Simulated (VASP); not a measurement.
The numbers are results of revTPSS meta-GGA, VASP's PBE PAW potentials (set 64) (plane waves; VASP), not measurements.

Input for VASP

File POSCAR:
```
Be atom
1
   12.0000000000     0.0000000000     0.0000000000
    0.0000000000    12.5000000000     0.0000000000
    0.0000000000     0.0000000000    13.0000000000
Be
1
Direct
  0.0000000000   0.0000000000   0.0000000000
```

KPOINTS:
```
Automatic
0
Gamma
1 1 1
```

**INCAR**
```
SYSTEM=Be atom
PREC=Normal; ENCUT=520; LREAL=.FALSE.
LASPH=.TRUE.; ISYM=0
EDIFF=1E-6; NELM=200; ALGO=All
LMIXTAU=.TRUE.
ISMEAR=0; SIGMA=0.01
METAGGA=RTPSS
ISPIN=2; MAGMOM=0; NUPDOWN=0
LWAVE=.FALSE.; LCHARG=.FALSE.; LORBIT=10
```

POTCAR, in this order: Be (PBE.64 set). Program: vasp_gam. Read from the step before: WAVECAR.

Output of the run:

**OUTCAR**
```
 ion  position               nearest neighbor table
   1  0.000  0.000  0.000-
 Subroutine IBZKPT returns following result:
 Found      1 irreducible k-points:

 Following reciprocal coordinates:
            Coordinates               Weight
  0.000000  0.000000  0.000000      1.000000
   k-points           NKPTS =      1   k-points in BZ     NKDIM =      1   number of bands    NBANDS=      5
   number of dos      NEDOS =    301   number of ions     NIONS =      1
   total plane-waves  NPLWV = 392000
   dimension x,y,z NGX =    70 NGY =   70 NGZ =   80
   dimension x,y,z NGXF=   140 NGYF=  140 NGZF=  160
   ions per type =               1
   PREC   = normal    normal or accurate (medium, high low for compatibility)
   ISTART =      1    job   : 0-new  1-cont  2-samecut
   ICHARG =      0    charge: 1-file 2-atom 10-const
   ISPIN  =      2    spin polarized calculation?
   LNONCOLLINEAR =      F non collinear calculations
   LSORBIT =      F    spin-orbit coupling
   INIWAV =      1    electr: 0-lowe 1-rand  2-diag
   ENCUT  =  520.0 eV  38.22 Ry    6.18 a.u.  22.31 23.24 24.17*2*pi/ulx,y,z
   NELM   =    200;   NELMIN=  2; NELMDL=  0     # of ELM steps
   EDIFF  = 0.1E-05   stopping-criterion for ELM
   LREAL  =      F    real-space projection
   NLSPLINE    = F    spline interpolate recip. space projectors
   LMAXMIX     =    2 max onsite mixed and CHGCAR
   VOSKOWN=      0    Vosko Wilk Nusair interpolation
   EDIFFG = 0.1E-04   stopping-criterion for IOM
   NSW    =      0    number of steps for IOM
   NBLOCK =      1;   KBLOCK =      1    inner block; outer block
   IBRION =     -1    ionic relax: 0-MD 1-quasi-New 2-CG
   NFREE  =      0    steps in history (QN), initial steepest desc. (CG)
   ISIF   =      2    stress and relaxation
   ISYM   =      0    0-nonsym 1-usesym 2-fastsym
   TEIN   =    0.0    initial temperature
   TEBEG  =    0.0;   TEEND  =   0.0 temperature during run
   SMASS  =  -3.00    Nose mass-parameter (am)
   PSTRESS=    0.0 pullay stress
   NELECT =       2.0000    total number of electrons
   EFERMI =   0.00;   METHOD = LEGACY
   ISMEAR =     0;   SIGMA  =   0.01  broadening in eV -4-tet -1-fermi 0-gaus
   IALGO  =     58    algorithm
   LDIAG  =      T    sub-space diagonalisation (order eigenvalues)
   IMIX   =      4    mixing-type and parameters
     AMIX     =   0.40;   BMIX     =  1.00
     AMIX_MAG =   1.60;   BMIX_MAG =  1.00
     AMIN     =   0.10
   METAGGA = RTPSS    functional components
   VOSKOWN =     0    Vosko Wilk Nusair interpolation
   LHFCALC =     F    Hartree Fock is set to
   LHFONE  =     F    Hartree Fock one center treatment
   AEXX    =    0.0000 exact exchange contribution
   IVDW    =     0    specifies the selected vdW correction
   LEPSILON=     F    determine dielectric tensor
   LRPA    =     F    only Hartree local field effects (RPA)
  energy-cutoff  :      520.00
  volume of cell :     1950.00
      direct lattice vectors                 reciprocal lattice vectors
    12.000000000  0.000000000  0.000000000     0.083333333  0.000000000  0.000000000
     0.000000000 12.500000000  0.000000000     0.000000000  0.080000000  0.000000000
     0.000000000  0.000000000 13.000000000     0.000000000  0.000000000  0.076923077
 k-point     1 :   0.0000 0.0000 0.0000  plane waves:   26244
 maximum number of plane-waves:     26244
```

### OSZICAR
```
       N       E                     dE             d eps       ncg     rms           ort
SDA:   1    -0.115921836411E+01   -0.11592E+01    0.00000E+00     5   0.214E-01   0.000E+00
CGA:   2    -0.116808635531E+01   -0.88680E-02   -0.88750E-02     5   0.136E-02  -0.303E-04
CGA:   3    -0.116857817101E+01   -0.49182E-03   -0.49186E-03     5   0.151E-03  -0.312E-05
CGA:   4    -0.116864226199E+01   -0.64091E-04   -0.65058E-04     5   0.257E-04  -0.496E-05
CGA:   5    -0.116865445535E+01   -0.12193E-04   -0.12450E-04     5   0.501E-05  -0.102E-05
CGA:   6    -0.116865655797E+01   -0.21026E-05   -0.20544E-05     5   0.469E-06   0.329E-06
CGA:   7    -0.116865672075E+01   -0.16278E-06   -0.15987E-06     5   0.487E-07   0.116E-06
   1 F= -.11686567E+01 E0= -.11686567E+01  d E =-.257701E-13  mag=     0.0000
```

File OUTCAR:
```
------------------------ aborting loop because EDIFF is reached ----------------------------------------
  FORCE on cell =-STRESS in cart. coord.  units (eV):
  Direction    XX          YY          ZZ          XY          YZ          ZX
  --------------------------------------------------------------------------------------
  Total       -0.0006523     -0.0003544     -0.0002132     -0.0000000     -0.0000002     -0.0000001
  in kB       -0.0005359     -0.0002912     -0.0001752     -0.0000000     -0.0000001     -0.0000001
  external PRESSURE =      -0.0003341 kB  Pullay stress =       0.0000000 kB
  volume of cell :     1950.00
      direct lattice vectors                 reciprocal lattice vectors
    12.000000000  0.000000000  0.000000000     0.083333333  0.000000000  0.000000000
     0.000000000 12.500000000  0.000000000     0.000000000  0.080000000  0.000000000
     0.000000000  0.000000000 13.000000000     0.000000000  0.000000000  0.076923077
 POSITION                                       TOTAL-FORCE (eV/Angst)
 -----------------------------------------------------------------------------------
      0.00000      0.00000      0.00000        -0.000000      0.000000     -0.000000
 -----------------------------------------------------------------------------------
    total drift:                               -0.000000      0.000000     -0.000000
  FREE ENERGIE OF THE ION-ELECTRON SYSTEM (eV)
  ---------------------------------------------------
  free  energy   TOTEN  =        -1.1686567207 eV

  energy  without entropy=       -1.1686567207  energy(sigma->0) =       -1.16865672

 total charge

# of ion       s       p       d       tot
------------------------------------------
    1        0.670   0.000   0.000   0.670

 magnetization (x)

# of ion       s       p       d       tot
------------------------------------------
    1        0.000  -0.000   0.000   0.000
```
(Selected blocks of OUTCAR.)

The atom is in its closed-shell 2s² singlet ground state.

The cell is a free atom in a box.
